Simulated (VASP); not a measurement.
Method: PBE GGA, VASP's PBE PAW potentials (set 64) (plane waves; VASP).

VASP ran on this input.

**INCAR**
```
LMAXMIX = 6
LREAL = F
ENCUT = 400
ISMEAR = -5
LWAVE = F
EDIFF = 1E-7
ISIF = 2
PREC = Accurate
NELM = 100
LASPH = T
ALGO = Normal   ! blocked Davidson
SYSTEM = LaS
GGA = PE
NEDOS = 601   ! DOS grid
LCHARG = T
LORBIT = 11   ! lm-projected
```

### POSCAR
```
LaS
1
    0.0000000000     2.9383788179     2.9383788179
    2.9383788179     0.0000000000     2.9383788179
    2.9383788179     2.9383788179     0.0000000000
La S
1 1
Direct
  0.0000000000   0.0000000000   0.0000000000
  0.5000000000   0.5000000000   0.5000000000
```

File KPOINTS:
```
Automatic mesh
0
Gamma
12 12 12
0 0 0
```

POTCAR, in this order: La S (PBE.64 set). Program: vasp_std.

The resulting files:

**OSZICAR**
```
       N       E                     dE             d eps       ncg     rms          rms(c)
DAV:   1     0.144198262361E+03    0.14420E+03   -0.52565E+03  1728   0.148E+03
DAV:   2     0.306681574034E+01   -0.14113E+03   -0.13844E+03  2488   0.266E+02
DAV:   3    -0.122861474579E+02   -0.15353E+02   -0.14683E+02  2632   0.115E+02
DAV:   4    -0.134245439758E+02   -0.11384E+01   -0.11097E+01  2952   0.235E+01
DAV:   5    -0.135117743512E+02   -0.87230E-01   -0.85974E-01  2780   0.632E+00    0.486E+00
DAV:   6    -0.133431495620E+02    0.16862E+00   -0.60575E-01  2656   0.463E+00    0.340E+00
DAV:   7    -0.133420812833E+02    0.10683E-02   -0.14533E-01  2840   0.315E+00    0.168E+00
DAV:   8    -0.133481751312E+02   -0.60938E-02   -0.31680E-02  2880   0.185E+00    0.353E-01
DAV:   9    -0.133476214712E+02    0.55366E-03   -0.59068E-03  3112   0.904E-01    0.127E-01
DAV:  10    -0.133476069085E+02    0.14563E-04   -0.57881E-04  2880   0.269E-01    0.280E-02
DAV:  11    -0.133476009027E+02    0.60059E-05   -0.32069E-04  2896   0.198E-01    0.276E-02
DAV:  12    -0.133475934023E+02    0.75004E-05   -0.71786E-05  2944   0.965E-02    0.734E-03
DAV:  13    -0.133475933987E+02    0.35839E-08   -0.24927E-06  3100   0.162E-02    0.256E-03
DAV:  14    -0.133475932288E+02    0.16993E-06   -0.22477E-07  1776   0.580E-03    0.643E-04
DAV:  15    -0.133475932512E+02   -0.22382E-07   -0.47975E-08  1704   0.318E-03
   1 F= -.13347593E+02 E0= -.13347593E+02  d E =0.000000E+00
```

OUTCAR:
```
------------------------ aborting loop because EDIFF is reached ----------------------------------------
  FORCE on cell =-STRESS in cart. coord.  units (eV):
  Direction    XX          YY          ZZ          XY          YZ          ZX
  --------------------------------------------------------------------------------------
  Total        0.0093915      0.0093915      0.0093915      0.0000000     -0.0000000      0.0000000
  in kB        0.2965457      0.2965457      0.2965457      0.0000000     -0.0000000      0.0000000
  external PRESSURE =       0.2965457 kB  Pullay stress =       0.0000000 kB
  volume of cell :       50.74
      direct lattice vectors                 reciprocal lattice vectors
     0.000000000  2.938378818  2.938378818    -0.170161858  0.170161858  0.170161858
     2.938378818  0.000000000  2.938378818     0.170161858 -0.170161858  0.170161858
     2.938378818  2.938378818  0.000000000     0.170161858  0.170161858 -0.170161858
 POSITION                                       TOTAL-FORCE (eV/Angst)
 -----------------------------------------------------------------------------------
      0.00000      0.00000      0.00000        -0.000000      0.000000      0.000000
      2.93838      2.93838      2.93838         0.000000     -0.000000     -0.000000
 -----------------------------------------------------------------------------------
    total drift:                                0.000000      0.000000      0.000000
  FREE ENERGIE OF THE ION-ELECTRON SYSTEM (eV)
  ---------------------------------------------------
  free  energy   TOTEN  =       -13.3475932512 eV

  energy  without entropy=      -13.3475932512  energy(sigma->0) =      -13.34759325

 total charge

# of ion       s       p       d       f       tot
--------------------------------------------------
    1        2.004   5.650   0.729   0.178   8.562
    2        1.323   2.431   0.000   0.000   3.753
--------------------------------------------------
tot          3.327   8.081   0.729   0.178  12.315
```
(Selected blocks of OUTCAR.)

The structure was generated: LaS was put into the rock salt type (Fm-3m), which need not be its known phase. It was relaxed first, which changed the volume by -34 %. The electron count is odd and the run is not spin-polarised, which forces a metal.
